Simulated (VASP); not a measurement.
# Settings for CHBrClF: self-consistent run

CHBrClF, molecule in box, 5 atoms in the cell. RevPBE; PAW potentials F, C, Cl, Br, H (PBE set). VASP 6.6.1.

Wanted: levels at the zone centre within 0.003 eV.

Caution: the series after EDIFF ran at its loose choice, so their scatter is partly unfinished convergence.

Levels at the zone centre: counted from the valence top at that point.

POSCAR:
```
HCBrClF
1.0
   12.0000000000      0.0000000000      0.0000000000
    0.0000000000     12.0000000000      0.0000000000
    0.0000000000      0.0000000000     12.0000000000
F C Cl Br H
1 1 1 1 1
Direct
    0.4594083300      0.5128833300      0.6062791700
    0.5026166700      0.5076250000      0.5035291700
    0.6148250000      0.4141166700      0.5017875000
    0.3873416700      0.4647250000      0.3993875000
    0.5323833300      0.5893833300      0.4783458300
```

The series start from Plane-wave cutoff (eV): 520; Electronic threshold (eV): 1e-6; Aspherical gradient terms in the spheres (LASPH): yes; Projection operators (LREAL): Auto, ROPT -0.00025; Density mixing: defaults. Each series keeps the choices made before it, and each single choice may use up half of a tolerance.

## Plane-wave cutoff (eV)

| Plane-wave cutoff (eV) | Levels at the zone centre, largest deviation (eV) | SCF iterations | Time (s) |
|---|---|---|---|
| 400 | 0.0013 | 26 | 74 |
| 460 | 0.0013 | 26 | 90 |
| 520 | 0.0009 | 26 | 125 |
| 600 | 0.0006 | 26 | 158 |
| 720 (reference) | 0.0000 | 27 | 175 |

Chosen: 400, the loosest value from which every tighter one stays within half of the tolerance.

## Electronic threshold (eV)

| Electronic threshold (eV) | Levels at the zone centre, largest deviation (eV) | SCF iterations | Time (s) |
|---|---|---|---|
| 0.001 | 0.0036 | 13 | 29 |
| 0.0001 | 0.0011 | 21 | 49 |
| 1e-5 | 0.0001 | 24 | 53 |
| 1e-6 | 0.0000 | 26 | 74 |
| 1e-7 | 0.0000 | 29 | 68 |
| 1e-8 (reference) | 0.0000 | 33 | 86 |

Chosen: 0.0001.

## Aspherical gradient terms in the spheres (LASPH)

| Aspherical gradient terms in the spheres (LASPH) | Levels at the zone centre, largest deviation (eV) | SCF iterations | Time (s) |
|---|---|---|---|
| yes | 0.0000 | 21 | 49 |
| no | 0.0217 | 22 | 44 |

Chosen: yes; no other choice that stays within half of the tolerance saves 30 % of the time.

## Projection operators (LREAL)

| Projection operators (LREAL) | Levels at the zone centre, largest deviation (eV) | SCF iterations | Time (s) |
|---|---|---|---|
| Auto, ROPT -0.005 | 0.0007 | 21 | 45 |
| Auto, ROPT -0.002 | 0.0007 | 21 | 53 |
| Auto, ROPT -0.001 | 0.0006 | 21 | 50 |
| Auto, ROPT -0.0005 | 0.0002 | 21 | 62 |
| Auto, ROPT -0.00025 | 0.0002 | 21 | 49 |
| Auto, ROPT -0.0001 | 0.0001 | 21 | 50 |
| False (reference) | 0.0000 | 21 | 44 |

Chosen: Auto, ROPT -0.005.

The looser choice saves no time here (45 s against 44 s for False).

## Density mixing

| Density mixing | Levels at the zone centre, largest deviation (eV) | SCF iterations |
|---|---|---|
| defaults | 0.0000 | 21 |
| AMIN=0.01 | 0.0006 | 22 |
| AMIX=0.2 AMIN=0.01 | 0.0009 | 26 |
| BMIX=3.0 AMIN=0.01 | 0.0028 | 30 |
| AMIX=0.1 BMIX=0.0001 | 0.0021 | 17 |
| AMIX=0.4 IMIX=1 | 0.0003 | 37 |
| MIXPRE=0 | 0.0003 | 23 |
| BMIX=0.5 | 0.0009 | 18 |

Chosen: defaults.

All of these runs have EDIFF = 0.0001, as chosen above, so part of the differences may be unfinished self-consistency or another electronic state.

## All choices together

| Input | Levels at the zone centre, largest deviation (eV) |
|---|---|
| the program's defaults (naive) | 0.0849 |
| chosen settings | 0.0028 |
| reference settings throughout | 0.0000 |

The tolerance is met.

The naive input against the chosen one: ISMEAR left to the program instead of 0; SIGMA left to the program instead of 0.03; PREC left to the program instead of Accurate; LASPH left to the program instead of yes; LREAL left to the program instead of Auto; ALGO left to the program instead of Normal; EDIFF left to the program instead of 0.0001; NELM left to the program instead of 120; GGA_COMPAT left to the program instead of no.

Values of the reference run: Levels at the zone centre: -0.182, 0, 5.214 eV from the valence top at Gamma.

## The input

INCAR:
```
GGA = RE
ISMEAR = 0
SIGMA = 0.03
LWAVE = False
LCHARG = False
ISIF = 0
PREC = Accurate
LASPH = True
LREAL = Auto
ALGO = Normal
EDIFF = 1E-4
NELM = 120
GGA_COMPAT = False
ENCUT = 400
EFERMI = MIDGAP
NELMDL = -8
ROPT = -0.005 -0.005 -0.005 -0.005 -0.005
```

KPOINTS:
```
k-points
0
Gamma
  1 1 1
```

Commands:
```
cat potpaw_PBE.64/F/POTCAR potpaw_PBE.64/C/POTCAR potpaw_PBE.64/Cl/POTCAR potpaw_PBE.64/Br/POTCAR potpaw_PBE.64/H/POTCAR > POTCAR
mpirun -np 1 vasp_gam > vasp.out
```

The chosen input took VASP 6.6.1 45 s on 1 core (Intel Xeon 6975P-C (Granite Rapids)), a shared host.

## An input that fails: damping step far too long

The electronic loop stops at its limit of 74 steps.

Changes against the starting input:
```
- ALGO = Normal
- NELM = 120
+ ALGO = Damped
+ NELM = 74
+ TIME = 2.0
```
